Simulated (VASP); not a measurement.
Output of a VASP run:

### OSZICAR
```
       N       E                     dE             d eps       ncg     rms          rms(c)
DAV:   1     0.134404519489E+03    0.13440E+03   -0.96036E+03  2504   0.141E+03
DAV:   2    -0.132754843130E+02   -0.14768E+03   -0.13922E+03  2956   0.370E+02
DAV:   3    -0.200695517226E+02   -0.67941E+01   -0.66926E+01  3448   0.768E+01
DAV:   4    -0.203301112556E+02   -0.26056E+00   -0.26033E+00  3420   0.134E+01
DAV:   5    -0.203340636445E+02   -0.39524E-02   -0.39522E-02  3352   0.164E+00    0.225E+01
DAV:   6    -0.169342785670E+02    0.33998E+01   -0.17787E+01  3052   0.337E+01    0.941E+00
DAV:   7    -0.168668450136E+02    0.67434E-01   -0.12048E+00  3296   0.874E+00    0.650E+00
DAV:   8    -0.168517587213E+02    0.15086E-01   -0.21707E-01  2920   0.426E+00    0.109E+00
DAV:   9    -0.168450612659E+02    0.66975E-02   -0.55560E-02  3236   0.154E+00    0.434E-01
DAV:  10    -0.168448514927E+02    0.20977E-03   -0.40058E-03  2888   0.732E-01    0.222E-01
DAV:  11    -0.168448330723E+02    0.18420E-04   -0.29602E-04  2884   0.205E-01    0.385E-02
DAV:  12    -0.168448303769E+02    0.26953E-05   -0.68940E-06  3512   0.270E-02    0.536E-03
DAV:  13    -0.168448304524E+02   -0.75461E-07   -0.51536E-07  2984   0.733E-03
   1 F= -.16844830E+02 E0= -.16844486E+02  d E =-.103293E-02
```

**OUTCAR**
```
------------------------ aborting loop because EDIFF is reached ----------------------------------------
  FORCE on cell =-STRESS in cart. coord.  units (eV):
  Direction    XX          YY          ZZ          XY          YZ          ZX
  --------------------------------------------------------------------------------------
  Total        0.0162358      0.0162358      0.0162358     -0.0000000     -0.0000000      0.0000000
  in kB        1.0843048      1.0843048      1.0843048     -0.0000000     -0.0000000      0.0000000
  external PRESSURE =       1.0843048 kB  Pullay stress =       0.0000000 kB
  volume of cell :       23.99
      direct lattice vectors                 reciprocal lattice vectors
     0.000000000  2.289115742  2.289115742    -0.218424954  0.218424954  0.218424954
     2.289115742  0.000000000  2.289115742     0.218424954 -0.218424954  0.218424954
     2.289115742  2.289115742  0.000000000     0.218424954  0.218424954 -0.218424954
  FREE ENERGIE OF THE ION-ELECTRON SYSTEM (eV)
  ---------------------------------------------------
  free  energy   TOTEN  =       -16.8448304524 eV

  energy  without entropy=      -16.8437975226  energy(sigma->0) =      -16.84448614
```
(Selected blocks of OUTCAR.)

POSCAR:
```
ZrN
1
    0.0000000000     2.2891157423     2.2891157423
    2.2891157423     0.0000000000     2.2891157423
    2.2891157423     2.2891157423     0.0000000000
Zr N
1 1
Direct
  0.0000000000   0.0000000000   0.0000000000
  0.5000000000   0.5000000000   0.5000000000
```

**Question.** Write an INCAR and KPOINTS that could have produced this output.

**Answer.** Several could match; the one computed here: the input of the run itself, optB86b-vdW, plane waves, VASP's PBE PAW potentials (set 64).

**INCAR**
```
SYSTEM = ZrN
PREC = Accurate; ENCUT = 520; LREAL = F
LASPH = T
EDIFF = 1E-7; NELM = 100; ALGO = Normal
LMAXMIX = 4
ISMEAR = 1; SIGMA = 0.1
GGA = MK; LUSE_VDW = T; AGGAC = 0.0
PARAM1 = 0.1234; PARAM2 = 1.0
ISIF = 2
LWAVE = F; LCHARG = F
```

KPOINTS:
```
Regular mesh
0
gamma
14 14 14
0 0 0
```

POTCAR, in this order: Zr_sv N (PBE.64 set). Program: vasp_std.

The compound is ZrN in the rock salt structure. It was relaxed first. The electron count is odd and the run is not spin-polarised, which forces a metal.
